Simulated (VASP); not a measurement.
Level of theory: r2SCAN meta-GGA, VASP's PBE PAW potentials (set 64) (plane waves; VASP).

Input for VASP

### INCAR
```
ALGO = Normal
EDIFF = 1E-7
ENCUT = 400
ISIF = 2
ISMEAR = -5
LASPH = .TRUE.
LCHARG = .FALSE.
LEFG = .TRUE.
LMAXMIX = 4
LMIXTAU = .TRUE.
LORBIT = 11
LREAL = .FALSE.
LWAVE = .FALSE.
METAGGA = R2SCAN
NEDOS = 601
NELM = 100
PREC = Accurate
SYSTEM = V3Si
```

### KPOINTS_OPT
```
k-points along high-symmetry lines
10
Line-mode
Reciprocal
  0.000000   0.000000   0.000000 ! GAMMA
  0.000000   0.500000   0.000000 ! X

  0.000000   0.500000   0.000000 ! X
  0.500000   0.500000   0.000000 ! M

  0.500000   0.500000   0.000000 ! M
  0.000000   0.000000   0.000000 ! GAMMA

  0.000000   0.000000   0.000000 ! GAMMA
  0.500000   0.500000   0.500000 ! R

  0.500000   0.500000   0.500000 ! R
  0.000000   0.500000   0.000000 ! X

  0.500000   0.500000   0.500000 ! R
  0.500000   0.500000   0.000000 ! M
```

File POSCAR:
```
V3Si
1
    4.6757501120     0.0000000000    -0.0000000000
    0.0000000000     4.6757501120     0.0000000000
   -0.0000000000    -0.0000000000     4.6757501120
V Si
6 2
Direct
  0.2500000000   0.0000000000   0.5000000000
  0.5000000000   0.2500000000   0.0000000000
  0.5000000000   0.7500000000   0.0000000000
  0.7500000000   0.0000000000   0.5000000000
  0.0000000000   0.5000000000   0.7500000000
  0.0000000000   0.5000000000   0.2500000000
  0.5000000000   0.5000000000   0.5000000000
  0.0000000000   0.0000000000   0.0000000000
```

File KPOINTS:
```
Automatic
0
gamma
  7 7 7
0 0 0
```

POTCAR, in this order: V_sv Si (PBE.64 set). Program: vasp_std.

Output

### OSZICAR
```
       N       E                     dE             d eps       ncg     rms          rms(c)
DAV:   1     0.118595003240E+04    0.11860E+04   -0.45621E+04  2128   0.162E+03
DAV:   2    -0.542005696891E+02   -0.12402E+04   -0.12209E+04  2064   0.607E+02
DAV:   3    -0.133584524788E+03   -0.79384E+02   -0.77451E+02  2594   0.160E+02
DAV:   4    -0.135984015385E+03   -0.23995E+01   -0.23688E+01  2560   0.272E+01
DAV:   5    -0.136025510732E+03   -0.41495E-01   -0.41396E-01  2496   0.351E+00    0.617E+01
DAV:   6    -0.109947426486E+03    0.26078E+02   -0.10530E+02  2292   0.743E+01    0.768E+00
DAV:   7    -0.104619950524E+03    0.53275E+01   -0.59099E+00  2413   0.180E+01    0.517E+00
DAV:   8    -0.106830746677E+03   -0.22108E+01   -0.16005E+00  2279   0.729E+00    0.256E+00
DAV:   9    -0.106308623226E+03    0.52212E+00   -0.68062E-01  2231   0.561E+00    0.845E-01
DAV:  10    -0.106245079690E+03    0.63544E-01   -0.25639E-01  2245   0.351E+00    0.433E-01
DAV:  11    -0.106361262879E+03   -0.11618E+00   -0.39678E-02  2466   0.109E+00    0.317E-01
DAV:  12    -0.106357151264E+03    0.41116E-02   -0.66023E-02  2199   0.180E+00    0.146E-01
DAV:  13    -0.106364409116E+03   -0.72579E-02   -0.53618E-03  2285   0.506E-01    0.778E-02
DAV:  14    -0.106366944259E+03   -0.25351E-02   -0.71682E-04  2303   0.148E-01    0.339E-02
DAV:  15    -0.106368318820E+03   -0.13746E-02   -0.66714E-04  2256   0.157E-01    0.218E-02
DAV:  16    -0.106368337428E+03   -0.18607E-04   -0.17005E-04  2442   0.829E-02    0.195E-02
DAV:  17    -0.106368376671E+03   -0.39244E-04   -0.36499E-05  2272   0.356E-02    0.966E-03
DAV:  18    -0.106368378970E+03   -0.22985E-05   -0.84006E-06  2296   0.183E-02    0.185E-03
DAV:  19    -0.106368380288E+03   -0.13178E-05   -0.66738E-07  2040   0.503E-03    0.102E-03
DAV:  20    -0.106368379963E+03    0.32417E-06   -0.91636E-08  1346   0.224E-03    0.153E-03
DAV:  21    -0.106368380977E+03   -0.10137E-05   -0.10985E-07  1248   0.238E-03    0.510E-04
DAV:  22    -0.106368382005E+03   -0.10279E-05   -0.62211E-08  1293   0.150E-03    0.297E-04
DAV:  23    -0.106368381875E+03    0.13017E-06   -0.15376E-08  1245   0.781E-04    0.212E-04
DAV:  24    -0.106368381888E+03   -0.13133E-07   -0.17670E-08  1248   0.921E-04
   1 F= -.10636838E+03 E0= -.10636838E+03  d E =0.000000E+00
       N       E                     dE             ncg
       N       E                     dE             ncg
       N       E                     dE             ncg
```

OUTCAR:
```
------------------------ aborting loop because EDIFF is reached ----------------------------------------
  FORCE on cell =-STRESS in cart. coord.  units (eV):
  Direction    XX          YY          ZZ          XY          YZ          ZX
  --------------------------------------------------------------------------------------
  Total       -0.0175172     -0.0175172     -0.0175172      0.0000000     -0.0000000      0.0000000
  in kB       -0.2745502     -0.2745502     -0.2745502      0.0000000     -0.0000000      0.0000000
  external PRESSURE =      -0.2745502 kB  Pullay stress =       0.0000000 kB
  volume of cell :      102.22
      direct lattice vectors                 reciprocal lattice vectors
     4.675750112  0.000000000  0.000000000     0.213869428  0.000000000  0.000000000
     0.000000000  4.675750112  0.000000000     0.000000000  0.213869428  0.000000000
     0.000000000  0.000000000  4.675750112     0.000000000  0.000000000  0.213869428
 POSITION                                       TOTAL-FORCE (eV/Angst)
 -----------------------------------------------------------------------------------
      1.16894      0.00000      2.33788        -0.000000      0.000000      0.000000
      2.33788      1.16894      0.00000        -0.000000     -0.000000     -0.000000
      2.33788      3.50681      0.00000         0.000000      0.000000     -0.000000
      3.50681      0.00000      2.33788         0.000000     -0.000000     -0.000000
      0.00000      2.33788      3.50681         0.000000      0.000000      0.000000
      0.00000      2.33788      1.16894        -0.000000     -0.000000     -0.000000
      2.33788      2.33788      2.33788         0.000000      0.000000      0.000000
      0.00000      0.00000      0.00000         0.000000      0.000000      0.000000
 -----------------------------------------------------------------------------------
    total drift:                                0.000000      0.000000      0.000000
  FREE ENERGIE OF THE ION-ELECTRON SYSTEM (eV)
  ---------------------------------------------------
  free  energy   TOTEN  =      -106.3683818880 eV

  energy  without entropy=     -106.3683818880  energy(sigma->0) =     -106.36838189

 total charge

# of ion       s       p       d       tot
------------------------------------------
    1        2.302   6.255   3.133  11.690
    2        2.302   6.255   3.133  11.690
    3        2.302   6.255   3.133  11.690
    4        2.302   6.255   3.133  11.690
    5        2.302   6.255   3.133  11.690
    6        2.302   6.255   3.133  11.690
    7        0.720   0.986   0.000   1.706
    8        0.720   0.986   0.000   1.706
--------------------------------------------------
tot         15.252  39.501  18.799  73.552

 Electric field gradients after diagonalization (V/A^2)
 (convention: |V_zz| > |V_xx| > |V_yy|)
----------------------------------------------------------------------
 ion       V_xx      V_yy      V_zz     asymmetry (V_yy - V_xx)/ V_zz
----------------------------------------------------------------------
   1     -12.643   -12.643    25.286       0.000
   2     -12.643   -12.643    25.286       0.000
   3     -12.643   -12.643    25.286       0.000
   4     -12.643   -12.643    25.286       0.000
   5     -12.643   -12.643    25.286       0.000
   6     -12.643   -12.643    25.286       0.000
   7      -0.000    -0.000    -0.000      -0.143
   8       0.000    -0.000    -0.000       1.152
```
(Selected blocks of OUTCAR.)

For a metal the tetrahedron method with Blöchl corrections gives inexact stress and forces.

The compound is V3Si in the A15 structure. It was relaxed first. The run is not spin-polarised, so no magnetic state was tried.
